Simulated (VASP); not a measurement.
```
GdN
1.0
    0.00000     2.49000     2.51490
    2.51490     0.00000     2.51490
    2.51490     2.49000     0.00000
Gd N
1 1
Direct
  0.00000   0.00000   0.00000
  0.50000   0.50000   0.50000
```

Method: PBE GGA, VASP's PBE PAW potentials (set 64) (plane waves; VASP 6.6.1). Numerical set-up: 600 eV cut-off, 12×12×12 Γ-centred mesh, first-order Methfessel-Paxton smearing of 0.10 eV, potentials Gd_3 N.

The 4f electrons are frozen in the core of the lanthanide potential, so 4f levels, which can set the real gap, and their magnetism are missing.

Task: Predict the energy per atom (σ→0), pressure, band gap (on the k-mesh) with the smallest direct gap where there is one.

Result: 
The band gap (on the k-mesh) is none (metal, semimetal or under 0.01 eV) and the energy per atom (σ→0) is -8.080 eV/atom. The pressure is -2.96 GPa.

The compound is GdN in the rock salt structure. This cell was strained or had an atom moved on purpose.
